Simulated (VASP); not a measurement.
Here is the system:

```
CELL_PARAMETERS angstrom
      4.11843     0.00000     0.00000
      0.00000     2.93319     2.99776
      0.00000    -2.93319     2.99776
ATOMIC_POSITIONS crystal
  Zr 0.50000 0.50802 0.50802
  Pb 0.00000 0.95026 0.95026
  O  0.50000 0.02923 0.56187
  O  0.50000 0.56187 0.02923
  O  0.00000 0.55761 0.55761
```

Computed with PBEsol GGA, VASP's PBE PAW potentials (set 64) (plane waves; VASP 6.6.1). Settings: 520 eV cut-off, 7×7×7 Γ-centred mesh, Gaussian smearing of 0.010 eV, potentials Zr_sv Pb_d O.

Q: Give the direction-averaged independent-particle dielectric function (no local fields, no excitons; the mesh misses the band edges at the zone boundary, so absorption sets in higher than it would on a converged mesh, and fine structure, peak positions and heights included, carries the noise of the k-mesh).

A: 
| ħω (eV) | ε₁ | ε₂ |
|---|---|---|
| 0.00 | 6.40 | 0.00 |
| 0.30 | 6.41 | 0.00 |
| 0.60 | 6.45 | 0.00 |
| 0.90 | 6.52 | 0.00 |
| 1.20 | 6.63 | 0.00 |
| 1.50 | 6.77 | 0.00 |
| 1.80 | 6.97 | 0.00 |
| 2.10 | 7.22 | 0.00 |
| 2.40 | 7.57 | 0.00 |
| 2.70 | 8.08 | 0.00 |
| 3.00 | 8.92 | 0.01 |
| 3.30 | 9.63 | 0.75 |
| 3.60 | 9.38 | 0.44 |
| 4.00 | 10.32 | 1.73 |
| 4.30 | 12.09 | 5.32 |
| 4.60 | 10.95 | 9.53 |
| 4.90 | 9.20 | 11.25 |
| 5.20 | 7.25 | 10.55 |
| 5.50 | 6.32 | 9.87 |
| 5.80 | 3.31 | 13.39 |
| 6.10 | 1.72 | 7.46 |
| 6.40 | 1.55 | 10.55 |
| 6.70 | -0.44 | 10.07 |
| 7.00 | -1.67 | 9.29 |
| 7.30 | -2.34 | 5.95 |
| 7.60 | -1.33 | 3.69 |
| 8.00 | -0.53 | 3.50 |
| 8.30 | -0.02 | 4.00 |
| 8.60 | -0.41 | 5.80 |
| 8.90 | -0.97 | 2.80 |
| 9.20 | -0.58 | 2.15 |
| 9.50 | -0.84 | 3.22 |
| 9.80 | -0.47 | 2.88 |
| 10.10 | -0.59 | 3.29 |
| 10.40 | -0.33 | 1.97 |
| 10.70 | -0.45 | 1.67 |
| 11.00 | -0.21 | 2.54 |
| 11.30 | -0.36 | 1.75 |
| 11.60 | 0.18 | 1.57 |
| 12.00 | 0.37 | 1.54 |
ε₂ peaks at 3.8 eV (height 4.5), 5.7 eV (height 13.9), 6.6 eV (height 10.6), 8.6 eV (height 5.8), 9.4 eV (height 4.1); ε₁(0) averages 6.40, so the electronic refractive index below the gap tends to √6.40 = 2.53.

The structure comes from a computed database's ZrPbO3 entry (Amm2); how it stands against other phases isn't given here. It was relaxed first, which changed the volume by -5 %.
